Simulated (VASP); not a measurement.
VASP runs on Tb (a trial cell in the simple-cubic structure, space group Pm-3m) share one base input (PBE GGA, plane waves, VASP's PBE PAW potentials (set 64)) and change the settings named in each case.

### INCAR
```
SYSTEM=Tb
PREC=Accurate; ENCUT=400; LREAL=.FALSE.
LASPH=.TRUE.
EDIFF=1E-6; NELM=100; ALGO=Normal
LMAXMIX=6
ISMEAR=1; SIGMA=0.1
GGA=PE
ISIF=2
LWAVE=.FALSE.; LCHARG=.FALSE.
```

POSCAR:
```
Tb
1
    3.2949790000     0.0000000000     0.0000000000
    0.0000000000     3.2949790000     0.0000000000
    0.0000000000     0.0000000000     3.2949790000
Tb
1
Direct
  0.0000000000   0.0000000000   0.0000000000
```

### KPOINTS
```
Automatic mesh
0
Gamma
10 10 10
0 0 0
```

POTCAR, in this order: Tb_3 (PBE.64 set). Program: vasp_std.

| change | E(σ→0) (eV/atom) | pressure (GPa) | −TS (eV) |
|---|---|---|---|
| base run | -3.7932 | -0.94 | 0.0014 |
| ISMEAR = 0, SIGMA = 0.2 | -3.7919 | -1.02 | -0.0480 |
| ISMEAR = 0, SIGMA = 0.02 | -3.7935 | -0.97 | -0.0003 |
| SIGMA = 0.2 | -3.7917 | -1.01 | -0.0004 |
| ISMEAR = 2, SIGMA = 0.02 | -3.7935 | -0.95 | -0.0001 |
| SIGMA = 0.02 | -3.7935 | -0.96 | -0.0001 |
| ISMEAR = -1, SIGMA = 0.3 | ? | ? | ? |
| ISMEAR = -5, SIGMA removed | -3.7940 | -1.24 | 0.0000 |
| ISMEAR = -4, SIGMA removed | ? | ? | 0.0000 |

Some entries are withheld; supply them.

- ISMEAR = -4, SIGMA removed, E(σ→0) (eV/atom): -3.7364
- ISMEAR = -4, SIGMA removed, pressure (GPa): -0.88
- ISMEAR = -1, SIGMA = 0.3, E(σ→0) (eV/atom): -3.8273
- ISMEAR = -1, SIGMA = 0.3, pressure (GPa): -0.19
- ISMEAR = -1, SIGMA = 0.3, −TS (eV): -0.5141

The 4f electrons are frozen in the core of the lanthanide potential, so 4f levels and their magnetism are missing.

Left out are runs that ran out of time, are held back, or changed the cell or the kind of run, fixed moments of cells without a moment, rows past the twelfth, gaps on odd meshes, pressures of charged cells and columns that move by less than the noise.

The structure was generated: Tb was put into the simple-cubic type (Pm-3m), which need not be its known phase. The cell was not relaxed at this level.
